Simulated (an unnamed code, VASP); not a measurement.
# GeF2 in two plane-wave programs

One calculation is typed for both programs; each brings its own data sets. How far apart do they land? The cell is taken from a series of runs on this material, whose earlier steps may have relaxed, scaled, displaced or heated it; both programs get it as it stands.

Calculated with the unnamed code; plane waves, with VASP 6.6.1 beside it; PBE.

### 1. The starting structure

The cell holds 3 atoms: 1 Ge and 2 F. Cell: a = 3.485 Å, b = 3.485 Å, c = 27.600 Å, α = 90.0°, β = 90.0°, γ = 120.0°. Vacuum lies along c.

### 2. The unnamed code: zone-centre phonons, PBE, pair 1

The unnamed code runs on its PAW soft_1 files.

Second derivatives magnify differences that forces hide, and they need a tight electronic threshold.

File input.yaml:

```yaml
crystal:
  lattice:
    - [3.4853858622, 0.0, 0.0]
    - [-1.7426929311, 3.0184326986, 0.0]
    - [0.0, 0.0, 27.6]
  atoms:
    - { symbol: Ge, position: [0.0, 0.0, 0.3623188406] }
    - { symbol: F, position: [0.3333333333, 0.6666666667, 0.4004914488] }
    - { symbol: F, position: [0.6666666667, 0.3333333333, 0.3241462324] }
  periodic: [true, true, false]
kpoints:
  mp_grid: { grid: [9, 9, 1] }
hamiltonian:
  xc: pbe
  pseudopotentials: { kind: paw, paw: { folder: soft_1 } }
scf:
  occupations: { method: fixed }
output:
  eigenvalues: true
phonons:
  method: dfpt
```

Launch:

```sh
> dft run input.yaml --threads 4 --pin off --max-ram 16384MiB --backend cpu --events-out ev --progress --plain --runs-dir out
```

Numbers of over 12 decimals in the logs are rounded to 6 here.

Output:

```text
Warning: crystal.symmetry: narrowed to the stabiliser of the run's FFT grids — unitary ops 12 → 6. A phonons.method: dfpt run fills in the rows of the dynamical matrix that it does not solve by its symmetry operations, which is exact only for operations that map its FFT grids onto themselves: filled in by any other, the frequencies could depend on the order in which like atoms are typed, or, by more than the grids' own error, on where the crystal sits among the grids' points. Excluded: 6 operations. The run can therefore solve more perturbations, solve them on more k-points, or both, and cost more. [rest of the remark cut]
Engine: dft, aarch64-unknown-linux-gnu
Pseudopotentials: kind: paw
Pseudopotential: Ge, paw, valence charge 14, recommended cutoff 420 eV (normal), soft_1/Ge.paw
Pseudopotential: F, paw, valence charge 7, recommended cutoff 420 eV (normal), soft_1/F.paw
Functional definition: PBE
  parameter kappa = 0.804
  parameter beta = 0.066725
  exchange = pbe_x(kappa = kappa, mu = beta*pi^2/3)
  correlation = pbe_c(beta = beta)
Crystal: 3 atoms, lattice volume = 290.363 Å³
Basis set: ecut = 420 eV, 5703 PW (Γ), exchange–correlation on 48×48×384 points (8 copies of the dense FFT grid, shifted against one another)
Bands: 18, of which v1, the nominal top of the filled ones, is band 14 counted from 1 (13 counted from 0)
Symmetry: 12 space group operations
k-points: 25 of 81 (irreducible under 2 space group operations, time reversal used)
Non-local potential: Ge, projectors of the file, l = 0: 2, l = 1: 2, l = 2: 3, l = 3: 1
Non-local potential: F, projectors of the file, l = 0: 2, l = 1: 2, l = 2: 1
PAW form: soft (Blöchl's): semilocal exchange-correlation on the pseudo side does not see the compensation charge
PAW one-centre angular grid: Ge, 590 points (default); XC on 64 Gauss nodes
PAW one-centre angular grid: F, 110 points (default); XC on 64 Gauss nodes
Initial density: superposition of atomic densities (neutral atoms: chi_scale 0, normalization atom)
Initial wavefunctions: pseudopotential atomic-orbital guess
Functional: x = pbe(κ = 0.804, μ = 0.219515), c = pbe(β = 0.066725)
SCF iter   1: F=—  HF=-5913.348565 eV  |F-HF|=—  |Δ(HF+E_count)|=         —  Δρ=4.45e-2  dr2=5.71e0  ethr=3.10e-3  ⟨swp⟩=4.8  Hψ=1923  notcnv=0  defer=49
preconditioner: auto → none  [insulator: Δε(μ)=3.687 eV  Ē_g=20.304 eV  n_scr=16 (ndim 8)  ℏωp=11.5 eV  f_vac=0.814  ε∞_Penn≈1.3]
SCF iter   2: F=—  HF=-5912.276514 eV  |F-HF|=—  |Δ(HF+E_count)|=    1.07e0  Δρ=3.85e-2  dr2=2.26e0  ethr=3.10e-3  ⟨swp⟩=4.0  Hψ=1200  notcnv=0  defer=46
SCF iter   3: F=—  HF=-5911.708324 eV  |F-HF|=—  |Δ(HF+E_count)|=   5.68e-1  Δρ=5.77e-3  dr2=8.74e-2  ethr=3.10e-3  ⟨swp⟩=2.8  Hψ=1017  notcnv=0  defer=47
SCF iter   4: F=—  HF=-5911.699749 eV  |F-HF|=—  |Δ(HF+E_count)|=   8.57e-3  Δρ=3.15e-3  dr2=2.42e-2  ethr=3.12e-4  ⟨swp⟩=4.2  Hψ=1104  notcnv=0  defer=48
SCF iter   5: F=—  HF=-5911.693479 eV  |F-HF|=—  |Δ(HF+E_count)|=   6.27e-3  Δρ=7.27e-4  dr2=1.12e-3  ethr=8.63e-5  ⟨swp⟩=2.4  Hψ=690  notcnv=0  defer=49
SCF iter   6: F=—  HF=-5911.693331 eV  |F-HF|=—  |Δ(HF+E_count)|=   1.48e-4  Δρ=2.54e-4  dr2=1.50e-4  ethr=4.01e-6  ⟨swp⟩=3.0  Hψ=849  notcnv=0  defer=49
SCF iter   7: F=—  HF=-5911.693297 eV  |F-HF|=—  |Δ(HF+E_count)|=   3.45e-5  Δρ=7.16e-5  dr2=1.45e-5  ethr=5.34e-7  ⟨swp⟩=3.0  Hψ=760  notcnv=0  defer=45
SCF iter   8: F=—  HF=-5911.693296 eV  |F-HF|=—  |Δ(HF+E_count)|=   1.24e-6  Δρ=6.52e-6  dr2=1.15e-7  ethr=5.16e-8  ⟨swp⟩=2.4  Hψ=708  notcnv=0  defer=43
SCF iter   9: F=—  HF=-5911.693350 eV  |F-HF|=—  |Δ(HF+E_count)|=   5.46e-5  Δρ=1.90e-6  dr2=4.74e-9  ethr=4.11e-10  ⟨swp⟩=2.8  Hψ=920  notcnv=0  defer=43
SCF iter  10: F=—  HF=-5911.693350 eV  |F-HF|=—  |Δ(HF+E_count)|=  4.87e-10  Δρ=3.60e-7  dr2=1.62e-10  ethr=1.69e-11  ⟨swp⟩=3.0  Hψ=928  notcnv=0  defer=43
SCF iter  11: F=-5911.693350 eV  HF=-5911.693350 eV  |F-HF|=3.37e-11  |Δ(HF+E_count)|=  2.16e-10  Δρ=5.33e-8  dr2=3.92e-12  ethr=1.00e-12  ⟨swp⟩=17.2  Hψ=3792  notcnv=0
SCF 1 converged in 11 iterations: F = -5911.693350 eV  dr2 = 3.92e-12
  greatest PAW one-centre occupation: 0.999 electrons in one spin orbital (limit 2), on the Ge atom at site 0 (counted from 0), in its partial waves of l = 2
DFPT response loops at Γ: preconditioner auto → none (the input reference at scf.mixing.eps_inf says where Resta's filter doesn't serve); β = 0.50; Broyden in place of MSR1
SCF converged after 11 iterations
Free energy (F): -5911.693350 eV
Harris-Foulkes:  -5911.693350 eV  (|F-HF|=3.37e-11)
Internal energy: -5911.693350 eV  (E = F + TS)
E sigma→0 (E₀):  -5911.693350 eV
Fermi energy:    -6.934749 eV
--- Per-component energies (eV) ---
  E_band       = -574.107083
  E_kinetic    = 483.568918
  E_local      = -43129.373967  (includes V_loc(G=0)·N_el)
  E_nonlocal   = 382.880277
  E_hartree    = 21183.433609
  E_xc         = -226.067926
  E_vxc        = -262.345410  (∫ρ·V_xc dr)
  E_paw        = -2410.975084  (= ΣΔE_a)
  E_vpaw       = -415.705575  (= ΣTr[D̂ρ^β])
  E_aug_tail   = 0.001431  (compensation charges beyond the density's cutoff)
  E_ewald      = 17804.839391
  E_smearing   = -0.000000  (= −TS)
  E_closure    = -0.000000  (closes the sum)
  Σ components = -5911.693350   (vs F -5911.693350, Δ=0.00e0)
--- Band table (eV; the first three rows and the last of 25) ---
  k-point 0: bands = [... 10 lower, -10.4497, -10.4497, -9.8978, -8.8231, -4.2804, -0.3853, -0.3291, -0.3291]
  k-point 1: bands = [... 10 lower, -10.4364, -10.3133, -9.8564, -8.5334, -4.0025, -0.9147 (-0.9147°), -0.2616, -0.0648]
  k-point 2: bands = [... 10 lower, -10.5012, -10.2368, -9.8405, -7.9806, -3.3745, -1.6302, -0.1050, 0.4830]
  k-point 24: bands = [... 10 lower, -10.6939, -10.1687, -9.8590, -7.2693, -2.2139, -2.1035, -0.3549, 1.8996]
  ° read free of the cell's end (the report's vacuum.weakly_bound_levels)
--- Phonons (Γ-DFPT): 6 representative perturbations + reference, on 25 of 81 k-points (Σ response iterations 25) ---
  ASR residual: 6.984e-5 → 0.000e0 eV/Å²; symmetrization residual: 5.908e-6 eV/Å²
  The last average, over the group as it would stand without the narrowing to the FFT grids, took up to 2.448e-6 eV/Å² of the zone centre's force constants
  ASR residual per site (eV/Å²): 6.22e-6 6.63e-5 6.98e-5
  Γ frequencies (cm⁻¹): -142.85 -142.85 0.00 0.00 0.00 209.53 209.53 273.91 315.16
  non-analytic LO–TO correction: not included (Born effective charges unavailable; polar crystals: no LO–TO splitting at Γ)
```

Wall time 22 s (4 threads of Arm Neoverse V1, shared host); peak memory 0.88 GiB.

(Part 1 of 3 ends here.)

[Lines on the potential files, build, host, timing and source positions are cut from VASP's logs without a mark.]

[Logs are printed without paths, hosts, clocks, repeated set-up lines and the standing remarks that a program may print on its own settings, such as how far it seeks lower states.]

[Hosts, paths, dates, database ids (printed as entryN), source tags and the programs' standing remarks are cut or masked in the printed files.]

[VASP runs that did not converge can be left out without a line of their own.]
